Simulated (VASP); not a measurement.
# KLiAs2 (P1) in VASP: density of states with PBEsol

Aim: the density of states of KLiAs2 with PBEsol.

All numbers are computed with VASP 6.6.1; they aren't measurements. Logs are shortened: lines on timing, memory, paths and dates and some standing lists are left out, and cuts for length are marked.

### 1 Starting point

The typed cell holds 4 atoms: a = 4.804 Å, b = 4.844 Å, c = 5.044 Å, α = 61.77°, β = 62.74°, γ = 61.93°.

The cell was built by a generator and needn't be a form met in nature.

### 2 Density of states, PBEsol

Contents of POSCAR:

```
KLiAs2
1.0
   -0.0743516400      3.4080522300      3.3855235700
    3.4679542100     -0.0694963600      3.3806682900
    3.5962665200      3.5315102700     -0.1978086700
K As Li
1 2 1
Direct
    0.4489430000      0.4807090000      0.5251080000
    0.2928070000      0.2701140000      0.1919760000
    0.7035910000      0.7654350000      0.7851900000
    0.9532150000      0.9808210000      0.9806700000
```

Contents of INCAR.step1:

```
PREC = Accurate ; ENCUT = 520
EDIFF = 1E-6 ; ISMEAR = -1
SIGMA = 0.1 ; LREAL = F
LASPH = T ; NELM = 100
ALGO = Fast ; ISIF = 2
LWAVE = F ; LCHARG = T
GGA = PS ; NBANDS = 19
```

Contents of KPOINTS.step1:

```
Automatic mesh
0
Gamma
  5 5 4
  0 0.5 0.5
```

Contents of INCAR.step2:

```
PREC = Accurate ; ENCUT = 520
EDIFF = 1E-6 ; ISMEAR = -5
SIGMA = 0.1 ; LREAL = F
LASPH = T ; NELM = 100
ALGO = Fast ; ISIF = 2
LWAVE = F ; LCHARG = F
GGA = PS ; LORBIT = 11
NEDOS = 1001 ; ICHARG = 11
```

Contents of KPOINTS.step2:

```
Automatic mesh
0
Gamma
  8 8 6
```

Potentials or basis: VASP PAW PBE potentials, release 64 (K_sv, As, Li_sv).

On the command line:

```sh
$ cat potpaw_PBE.64/K_sv/POTCAR potpaw_PBE.64/As/POTCAR potpaw_PBE.64/Li_sv/POTCAR > POTCAR
$ cp INCAR.step1 INCAR
$ cp KPOINTS.step1 KPOINTS
$ mpirun -np 1 vasp_std > vasp.out
$ cp INCAR.step2 INCAR
$ cp KPOINTS.step2 KPOINTS
$ mpirun -np 1 vasp_std > vasp.out
```

OUTCAR:

```text
PREC = Accurate
   ENCUT = 520
   EDIFF = 1E-6
   ISMEAR = -5
   LREAL = F
   LASPH = T
   NELM = 100
   ISIF = 2
   GGA = PS
   LORBIT = 11
   ICHARG = 11

 ion  position               nearest neighbor table
   1  0.449  0.481  0.525-   2 2.81   2 2.84   3 2.90   3 3.03   3 3.14   3 3.14   2 3.22
   2  0.293  0.270  0.192-   4 2.70   1 2.81   1 2.84   1 3.22
   3  0.704  0.765  0.785-   4 2.59   1 2.90   1 3.03   1 3.14   1 3.14
   4  0.953  0.981  0.981-   3 2.59   2 2.70

  LATTYP: Found a triclinic cell.
 ALAT       =     8.4096931215
 B/A-ratio  =     0.5712913920
 C/A-ratio  =     0.6038636286
 COS(alpha) =     0.0060603107
 COS(beta)  =     0.3286146984
 COS(gamma) =     0.8459835119

  Lattice vectors:

 A1 = (  -3.5219148800,  -6.9395625000,  -3.1877149000)
 A2 = (   0.0743516400,  -3.4080522300,  -3.3855235700)
 A3 = (  -0.1283123100,  -3.6010066300,   3.5784769600)

Analysis of symmetry for initial positions (statically):
=====================================================================
 Subroutine PRICEL returns:
 Original cell was already a primitive cell.

 Routine SETGRP: Setting up the symmetry group for a
 triclinic supercell.

 Subroutine GETGRP returns: Found  1 space group operations
 (whereof  1 operations were pure point group operations)
 out of a pool of  2 trial point group operations.

The static configuration has the point symmetry C_1 .

Analysis of symmetry for dynamics (positions and initial velocities):
=====================================================================
 Subroutine PRICEL returns:
 Original cell was already a primitive cell.

 Routine SETGRP: Setting up the symmetry group for a
 triclinic supercell.

 Subroutine GETGRP returns: Found  1 space group operations
 (whereof  1 operations were pure point group operations)
 out of a pool of  2 trial point group operations.

The dynamic configuration has the point symmetry C_1 .

 Subroutine INISYM returns: Found  1 space group operations
 (whereof  1 operations are pure point group operations),
 and found     1 'primitive' translations

----------------------------------------------------------------------------------------

                                     Primitive cell

  volume of cell :      86.9679

  direct lattice vectors                    reciprocal lattice vectors
    -0.074351640  3.408052230  3.385523570    -0.137120842  0.147684019  0.143697121
     3.467954210 -0.069496360  3.380668290     0.145227688 -0.139827814  0.143947724
     3.596266520  3.531510270 -0.197808670     0.135185161  0.137892173 -0.135840877

  length of vectors
     4.804385290  4.843599306  5.044187342     0.247510722  0.247717271  0.236097487

  position of ions in fractional coordinates (direct lattice)
     0.448943000  0.480709000  0.525108000
     0.292807000  0.270114000  0.191976000
     0.703591000  0.765435000  0.785190000
     0.953215000  0.980821000  0.980670000

  ion indices of the primitive-cell ions
   primitive index   ion index
                 1           1
                 2           2
                 3           3
                 4           4

----------------------------------------------------------------------------------------

 KPOINTS: Automatic mesh

Automatic generation of k-mesh.
 Grid dimensions read from file:
 generate k-points for:    8    8    6

 Generating k-lattice:

  Cartesian coordinates                     Fractional coordinates (reciprocal lattice)
    -0.017140105  0.018460502  0.017962140     0.125000000 -0.000000000 -0.000000000
     0.018153461 -0.017478477  0.017993465     0.000000000  0.125000000 -0.000000000
     0.022530860  0.022982029 -0.022640146     0.000000000  0.000000000  0.166666667

  Length of vectors
     0.030938840  0.030964659  0.039349581

  Shift w.r.t. Gamma in fractional coordinates (k-lattice)
     0.000000000  0.000000000  0.000000000

 TETIRR: Found   1152 inequivalent tetrahedra from     2304

 Subroutine IBZKPT returns following result:
 ===========================================

 Found    196 irreducible k-points:

 Following reciprocal coordinates:
            Coordinates               Weight
  0.000000  0.000000  0.000000      1.000000
  0.125000  0.000000  0.000000      2.000000
  0.250000  0.000000  0.000000      2.000000
  0.375000  0.000000  0.000000      2.000000
  0.500000  0.000000  0.000000      1.000000
 -0.000000  0.125000 -0.000000      2.000000
[... 16 lines left out ...]
  0.125000  0.375000  0.000000      2.000000
  0.250000  0.375000  0.000000      2.000000
 [... further k-points ...]
   k-points           NKPTS =    196   k-points in BZ     NKDIM =    196   number of bands    NBANDS=     15
   number of dos      NEDOS =   1001   number of ions     NIONS =      4
   total plane-waves  NPLWV =  51840
   dimension x,y,z NGX =    36 NGY =   36 NGZ =   40
   dimension x,y,z NGXF=    72 NGYF=   72 NGZF=   80
   ions per type =               1   2   1
   NGX,Y,Z   is equivalent  to a cutoff of  12.46, 12.36, 13.18 a.u.
   NGXF,Y,Z  is equivalent  to a cutoff of  24.91, 24.71, 26.37 a.u.
 SYSTEM =  unknown system
   PREC   = accura    normal or accurate (medium, high low for compatibility)
   ISTART =      0    job   : 0-new  1-cont  2-samecut
   ICHARG =     11    charge: 1-file 2-atom 10-const
   ISPIN  =      1    spin polarized calculation?
   LNONCOLLINEAR =      F non collinear calculations
   LSORBIT =      F    spin-orbit coupling
   LASPH  =      T    aspherical Exc in radial PAW
   ENCUT  =  520.0 eV  38.22 Ry    6.18 a.u.   8.93  9.01  9.38*2*pi/ulx,y,z
   NELM   =    100;   NELMIN=  2; NELMDL=  0     # of ELM steps
   EDIFF  = 0.1E-05   stopping-criterion for ELM
   LREAL  =      F    real-space projection
   EDIFFG = 0.1E-04   stopping-criterion for IOM
   NSW    =      0    number of steps for IOM
   IBRION =     -1    ionic relax: 0-MD 1-quasi-New 2-CG
   NFREE  =      0    steps in history (QN), initial steepest desc. (CG)
   ISIF   =      2    stress and relaxation
   ISYM   =      2    0-nonsym 1-usesym 2-fastsym
   POTIM  = 0.5000    time-step for ionic-motion
   TEBEG  =    0.0;   TEEND  =   0.0 temperature during run
   PSTRESS=    0.0 pullay stress
   NELECT =      22.0000    total number of electrons
   NUPDOWN=      -1.0000    fix difference up-down
   EMIN   =  10.00;   EMAX   =-10.00  energy-range for DOS
   EFERMI =   0.00;   METHOD = LEGACY
   ISMEAR =    -5;   SIGMA  =   0.10  broadening in eV -4-tet -1-fermi 0-gaus
   EFERMI_NEDOS =   21; number of points for ismear=-14 and -15
   IALGO  =     68    algorithm
   IMIX   =      4    mixing-type and parameters
     AMIX     =   0.40;   BMIX     =  1.00
     AMIX_MAG =   1.60;   BMIX_MAG =  1.00
  volume/ion in A,a.u.               =      21.74       146.72
  Fermi-wavevector in a.u.,A,eV,Ry     =   1.035371  1.956567 14.585351  1.071993
  Thomas-Fermi vector in A             =   2.169711
   LORBIT       =     11    0 simple, 1 ext, 2 COOP (PROOUT), +10 PAW based schemes
   GGA     = PS    functional components
   LHFCALC =     F    Hartree Fock is set to
   AEXX    =    0.0000 exact exchange contribution
   IVDW    =     0    specifies the selected vdW correction
   LEPSILON=     F    determine dielectric tensor
   LRPA    =     F    only Hartree local field effects (RPA)
 non-spin polarized calculation
 RMM-DIIS sequential band-by-band and
 Fermi weights with tetrahedron method with Bloechl corrections
  energy-cutoff  :      520.00
  volume of cell :       86.97
 maximum number of plane-waves:      2362

 number of electron      22.0000002 magnetization

 Free energy of the ion-electron system (eV)
  ---------------------------------------------------
  ext. energy  EPLUGINS =         0.00000000
  ---------------------------------------------------
  free energy    TOTEN  =       -12.86490716 eV

  energy without entropy =      -12.86490716  energy(sigma->0) =      -12.86490716

 E-fermi :   2.6959     XC(G=0):  -9.2758

 val. band max:        2.8769164289   @ k =   0.0000   0.2500   0.5000
 cond. band min:       2.4757968643   @ k =   0.0000  -0.0000   0.3333
 fundamental gap:     -0.4011195646
 Fermi energy:         2.6958612496

 k-point     1 :       0.0000    0.0000    0.0000
  band No.  band energies     occupation
      1     -42.7855      2.00000
      2     -26.7562      2.00000
      3     -10.5964      2.00000
      4     -10.4951      2.00000
      5     -10.4195      2.00000
      6      -8.5849      2.00000
      7      -5.9712      2.00000
      8       0.2853      2.00000
      9       0.4942      2.00000
     10       0.7588      2.00000
     11       2.7038      1.99599
     12       3.3625      0.00000
     13       3.8034      0.00000
     14       6.4211      0.00000
     15       6.7428      0.00000

 k-point     2 :       0.1250    0.0000    0.0000
  band No.  band energies     occupation
      1     -42.7855      2.00000
      2     -26.7554      2.00000
      3     -10.5991      2.00000
      4     -10.5066      2.00000
      5     -10.4585      2.00000
      6      -8.4751      2.00000
      7      -6.0667      2.00000
      8       0.3051      2.00000
      9       0.5283      2.00000
     10       0.7562      2.00000
     11       2.6056      1.99950
     12       3.2637     -0.00170
     13       3.5360      0.00000
     14       6.3290      0.00000
     15       7.2269      0.00000

 k-point     3 :       0.2500    0.0000    0.0000
  band No.  band energies     occupation
      1     -42.7855      2.00000
      2     -26.7536      2.00000
      3     -10.6073      2.00000
      4     -10.5716      2.00000
      5     -10.4962      2.00000
      6      -8.2244      2.00000
      7      -6.2847      2.00000
      8       0.3055      2.00000
      9       0.6377      2.00000
     10       0.7791      2.00000
     11       2.3259      2.00000
     12       2.9069      0.05010
     13       3.1652      0.00000
     14       6.5696      0.00000
     15       7.5823      0.00000

 k-point     4 :       0.3750    0.0000    0.0000
  band No.  band energies     occupation
      1     -42.7855      2.00000
      2     -26.7518      2.00000
      3     -10.6494      2.00000
      4     -10.6073      2.00000
      5     -10.5105      2.00000
      6      -7.9876      2.00000
      7      -6.4848      2.00000
      8       0.2692      2.00000
      9       0.6943      2.00000
     10       0.9272      2.00000
     11       1.9997      2.00000
     12       2.4298      1.98388
     13       3.0124      0.00000
     14       6.9746      0.00000
     15       7.9370      0.00000
[... 307 lines left out ...]
 k-point    22 :      -0.0000    0.3750   -0.0000
  band No.  band energies     occupation
      1     -42.7855      2.00000
      2     -26.7511      2.00000
      3     -10.7930      2.00000
      4     -10.6110      2.00000
      5     -10.4431      2.00000
      6      -7.7290      2.00000
      7      -6.6992      2.00000
      8       0.4766      2.00000
      9       0.8434      2.00000
     10       1.2453      2.00000
     11       1.8133      2.00000
     12       2.2590      2.23524
     13       2.8587      0.00000
     14       6.8829      0.00000
     15       7.6006      0.00000

 k-point    23 :       0.1250    0.3750    0.0000
  band No.  band energies     occupation
      1     -42.7855      2.00000
      2     -26.7512      2.00000
      3     -10.7781      2.00000
      4     -10.6158      2.00000
      5     -10.4505      2.00000
      6      -7.7273      2.00000
      7      -6.6864      2.00000
      8       0.3575      2.00000
      9       0.5206      2.00000
     10       0.9557      2.00000
     11       2.2599      2.00663
     12       2.7760      0.56791
     13       3.0040      0.00000
     14       6.6591      0.00000
     15       7.6281      0.00000

 k-point    24 :       0.2500    0.3750    0.0000
  band No.  band energies     occupation
      1     -42.7855      2.00000
      2     -26.7506      2.00000
      3     -10.7816      2.00000
      4     -10.6253      2.00000
      5     -10.4690      2.00000
      6      -7.5998      2.00000
      7      -6.7459      2.00000
      8      -0.1347      2.00000
      9       0.2349      2.00000
     10       0.5718      2.00000
     11       3.1200      0.28272
     12       3.3214     -0.00575
     13       3.5103      0.00000
     14       6.4201      0.00000
     15       7.6354      0.00000

 [... further k-points ...]
[... 5 lines left out ...]
  --------------------------------------------------------------------------------------
  -------------------------------------------------------------------------------------
  Total        1.3181785      2.0529224     -0.1521626      1.5966326     -0.3410317      0.7377976
  in kB       24.2843011     37.8202077     -2.8032329     29.4141544     -6.2826966     13.5921638
  external PRESSURE =      19.7670920 kB  Pullay stress =       0.0000000 kB

 VOLUME and BASIS-vectors are now :
 -----------------------------------------------------------------------------
  energy-cutoff  :      520.00
  volume of cell :       86.97
      direct lattice vectors                 reciprocal lattice vectors
    -0.074351640  3.408052230  3.385523570    -0.137120842  0.147684019  0.143697121
     3.467954210 -0.069496360  3.380668290     0.145227688 -0.139827814  0.143947724
     3.596266520  3.531510270 -0.197808670     0.135185161  0.137892173 -0.135840877

 POSITION                                       TOTAL-FORCE (eV/Angst)
 -----------------------------------------------------------------------------------
      3.52213      3.35104      3.04115         0.150970     -0.147929      1.283426
      1.60537      1.65709      1.86650        -0.102761     -0.101433     -0.734751
      5.42593      5.11759      4.81439        -0.208710     -0.099720     -0.853369
      6.85732      6.64369      6.34898         0.160501      0.349083      0.304693
 -----------------------------------------------------------------------------------
    total drift:                               -0.000183     -0.000446     -0.002762

  FREE ENERGIE OF THE ION-ELECTRON SYSTEM (eV)
  ---------------------------------------------------
  free  energy   TOTEN  =       -12.8649071566 eV

  energy  without entropy=      -12.8649071566  energy(sigma->0) =      -12.86490716

 total charge

# of ion       s       p       d       tot
------------------------------------------
    1        1.983   5.581   0.093   7.657
    2        1.306   1.338   0.013   2.657
    3        1.298   1.345   0.012   2.656
    4        2.017   0.051   0.000   2.067
--------------------------------------------------
tot          6.604   8.316   0.118  15.037
```

It took 8.2 min on 1 thread of Intel Xeon Platinum 8175M at 2.50GHz (Skylake/Cascade Lake), shared host; peak memory 0.42 GiB.

Results:

```
Valence electrons inside the program's atomic spheres : K 7.66; As 2.66; Li 2.07
```

States per cell in windows of 1 eV (zero at the Fermi level; states under -8 eV left out):
```csv
from (eV),total,As2_p,As3_p,K1_d,K1_p,Li4_p,As2_d
-8.0,0.00,0.00,0.00,0.00,0.00,0.00,0.00
-7.0,0.00,0.00,0.00,0.00,0.00,0.00,0.00
-6.0,0.00,0.00,0.00,0.00,0.00,0.00,0.00
-5.0,0.00,0.00,0.00,0.00,0.00,0.00,0.00
-4.0,0.95,0.14,0.14,0.01,0.01,0.00,0.00
-3.0,3.32,0.53,0.54,0.03,0.07,0.02,0.00
-2.0,1.74,0.29,0.30,0.02,0.03,0.01,0.00
-1.0,2.00,0.37,0.36,0.03,0.03,0.01,0.00
0.0,2.81,0.61,0.58,0.05,0.04,0.01,0.01
1.0,1.18,0.28,0.29,0.02,0.01,0.00,0.00
2.0,0.01,0.00,0.00,0.00,0.00,0.00,0.00
3.0,1.10,0.04,0.04,0.08,0.02,0.03,0.02
4.0,1.45,0.05,0.05,0.14,0.02,0.05,0.03
5.0,1.45,0.04,0.04,0.18,0.02,0.07,0.03
6.0,0.00,0.00,0.00,0.00,0.00,0.00,0.00
7.0,0.00,0.00,0.00,0.00,0.00,0.00,0.00
```

Caveat: the k mesh is coarse (spacing up to 0.37 Å⁻¹), so the values aren't converged; the cutoff is under 1.25 times the usual one of these potentials, so pressure, stress and relaxed cells hold a basis-set (Pulay) error; the PAW data sets were made with another functional, which shifts forces and pressure a little; tetrahedron occupations give inexact forces and stress in metals.
